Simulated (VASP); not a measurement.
All values below come from PBE GGA, VASP's PBE PAW potentials (set 64) (plane waves; VASP).

The input files of a VASP run:

INCAR:
```
SYSTEM  =  ZnSe
PREC  =  Accurate; ENCUT  =  500; LREAL  =  F
LASPH  =  T
EDIFF  =  1E-6; NELM  =  100; ALGO  =  Normal
LMAXMIX  =  4
ISMEAR  =  0; SIGMA  =  0.05
GGA  =  PE
IBRION  =  2; NSW  =  40; ISIF  =  3
EDIFFG  =  -0.02; PSTRESS  =  50
LWAVE  =  F; LCHARG  =  F
```

**POSCAR**
```
ZnSe
1
   -0.0000000000     2.7993318819     2.7993318819
    2.7993318819     0.0000000000     2.7993318819
    2.7993318819     2.7993318819     0.0000000000
Zn Se
1 1
Direct
  0.0000000000   0.0000000000   0.0000000000
  0.2500000000   0.2500000000   0.2500000000
```

File KPOINTS:
```
Automatic mesh
0
Gamma
8 8 8
0 0 0
```

POTCAR, in this order: Zn Se (PBE.64 set). Program: vasp_std.

Output

### OUTCAR
```
 ion  position               nearest neighbor table
   1  0.000  0.000  0.000-   2 2.42   2 2.42   2 2.42   2 2.42
   2  0.250  0.250  0.250-   1 2.42   1 2.42   1 2.42   1 2.42
  LATTYP: Found a face centered cubic cell.
 ALAT       =     5.5986637638
 Subroutine PRICEL returns:
 Original cell was already a primitive cell.
 Subroutine GETGRP returns: Found 24 space group operations
The static configuration has the point symmetry T_d .
The dynamic configuration has the point symmetry T_d .
 Subroutine INISYM returns: Found 24 space group operations
 Subroutine IBZKPT returns following result:
 Found     29 irreducible k-points:

 Following reciprocal coordinates:
            Coordinates               Weight
  0.000000  0.000000  0.000000      1.000000
  0.125000  0.000000  0.000000      8.000000
  0.250000  0.000000  0.000000      8.000000
  0.375000  0.000000  0.000000      8.000000
  0.500000  0.000000  0.000000      4.000000
  0.125000  0.125000  0.000000      6.000000
  0.250000  0.125000  0.000000     24.000000
  0.375000  0.125000  0.000000     24.000000
  0.500000  0.125000  0.000000     24.000000
 -0.375000  0.125000  0.000000     24.000000
 -0.250000  0.125000  0.000000     24.000000
 -0.125000  0.125000  0.000000     12.000000
  0.250000  0.250000  0.000000      6.000000
  0.375000  0.250000  0.000000     24.000000
  0.500000  0.250000  0.000000     24.000000
 -0.375000  0.250000  0.000000     24.000000
 -0.250000  0.250000  0.000000     12.000000
  0.375000  0.375000  0.000000      6.000000
  0.500000  0.375000  0.000000     24.000000
 -0.375000  0.375000  0.000000     12.000000
  0.500000  0.500000  0.000000      3.000000
  0.375000  0.250000  0.125000     24.000000
  0.500000  0.250000  0.125000     48.000000
 -0.375000  0.250000  0.125000     24.000000
  0.500000  0.375000  0.125000     24.000000
 -0.375000  0.375000  0.125000     48.000000
 -0.250000  0.375000  0.125000     24.000000
 -0.375000  0.500000  0.125000     12.000000
 -0.250000  0.500000  0.250000      6.000000
   k-points           NKPTS =     29   k-points in BZ     NKDIM =     29   number of bands    NBANDS=     13
   number of dos      NEDOS =    301   number of ions     NIONS =      2
   total plane-waves  NPLWV =  27000
   dimension x,y,z NGX =    30 NGY =   30 NGZ =   30
   dimension x,y,z NGXF=    60 NGYF=   60 NGZF=   60
   ions per type =               1   1
   PREC   = accura    normal or accurate (medium, high low for compatibility)
   ISTART =      0    job   : 0-new  1-cont  2-samecut
   ICHARG =      2    charge: 1-file 2-atom 10-const
   ISPIN  =      1    spin polarized calculation?
   LNONCOLLINEAR =      F non collinear calculations
   LSORBIT =      F    spin-orbit coupling
   INIWAV =      1    electr: 0-lowe 1-rand  2-diag
   ENCUT  =  500.0 eV  36.75 Ry    6.06 a.u.   7.22  7.22  7.22*2*pi/ulx,y,z
   NELM   =    100;   NELMIN=  2; NELMDL= -5     # of ELM steps
   EDIFF  = 0.1E-05   stopping-criterion for ELM
   LREAL  =      F    real-space projection
   NLSPLINE    = F    spline interpolate recip. space projectors
   LMAXMIX     =    4 max onsite mixed and CHGCAR
   VOSKOWN=      0    Vosko Wilk Nusair interpolation
   EDIFFG = -.2E-01   stopping-criterion for IOM
   NSW    =     40    number of steps for IOM
   NBLOCK =      1;   KBLOCK =     40    inner block; outer block
   IBRION =      2    ionic relax: 0-MD 1-quasi-New 2-CG
   NFREE  =      1    steps in history (QN), initial steepest desc. (CG)
   ISIF   =      3    stress and relaxation
   ISYM   =      2    0-nonsym 1-usesym 2-fastsym
   TEIN   =    0.0    initial temperature
   TEBEG  =    0.0;   TEEND  =   0.0 temperature during run
   SMASS  =  -3.00    Nose mass-parameter (am)
...
```

File OSZICAR:
```
       N       E                     dE             d eps       ncg     rms          rms(c)
DAV:   1     0.861364784203E+02    0.86136E+02   -0.90137E+03   754   0.153E+03
DAV:   2    -0.450158644519E+00   -0.86587E+02   -0.82928E+02   789   0.276E+02
DAV:   3    -0.621802750202E+01   -0.57679E+01   -0.57449E+01   949   0.711E+01
DAV:   4    -0.627085089013E+01   -0.52823E-01   -0.52816E-01   809   0.728E+00
DAV:   5    -0.627113877448E+01   -0.28788E-03   -0.28788E-03   924   0.519E-01    0.531E+00
DAV:   6    -0.600030292417E+01    0.27084E+00   -0.69808E-01  1066   0.301E+01    0.398E+00
DAV:   7    -0.598238930696E+01    0.17914E-01   -0.20595E-01   799   0.462E+00    0.165E+00
DAV:   8    -0.598252131617E+01   -0.13201E-03   -0.44352E-03  1009   0.736E-01    0.495E-01
DAV:   9    -0.598272083152E+01   -0.19952E-03   -0.11915E-03   819   0.318E-01    0.678E-02
DAV:  10    -0.598280750366E+01   -0.86672E-04   -0.15837E-04   881   0.125E-01    0.198E-02
DAV:  11    -0.598281775602E+01   -0.10252E-04   -0.35430E-05   887   0.683E-02    0.627E-03
DAV:  12    -0.598281903911E+01   -0.12831E-05   -0.45041E-06   834   0.188E-02    0.416E-03
DAV:  13    -0.598281901247E+01    0.26642E-07   -0.55533E-07   582   0.760E-03
   1 F= -.46136641E+01 E0= -.46136641E+01  d E =-.461366E+01
```

### OUTCAR
```
------------------------ aborting loop because EDIFF is reached ----------------------------------------
  FORCE on cell =-STRESS in cart. coord.  units (eV):
  Direction    XX          YY          ZZ          XY          YZ          ZX
  --------------------------------------------------------------------------------------
  Total        1.3724897      1.3724897      1.3724897     -0.0000000      0.0000000     -0.0000000
  in kB       50.1217831     50.1217831     50.1217831     -0.0000000      0.0000000     -0.0000000
  external PRESSURE =       0.1217831 kB  Pullay stress =      50.0000000 kB
  volume of cell :       43.87
      direct lattice vectors                 reciprocal lattice vectors
     0.000000000  2.799331882  2.799331882    -0.178614048  0.178614048  0.178614048
     2.799331882  0.000000000  2.799331882     0.178614048 -0.178614048  0.178614048
     2.799331882  2.799331882  0.000000000     0.178614048  0.178614048 -0.178614048
  FREE ENERGIE OF THE ION-ELECTRON SYSTEM (eV)
  ---------------------------------------------------
  free  energy   TOTEN  =        -5.9828190125 eV

  energy  without entropy=       -5.9828190125  energy(sigma->0) =       -5.98281901
  enthalpy is  TOTEN    =        -4.6136641005 eV   P V=        1.3691549119

 reached required accuracy - stopping structural energy minimisation
```
(Selected blocks of OUTCAR.)

The compound is ZnSe in the zinc blende structure. It was relaxed first under an external pressure of 5 GPa.
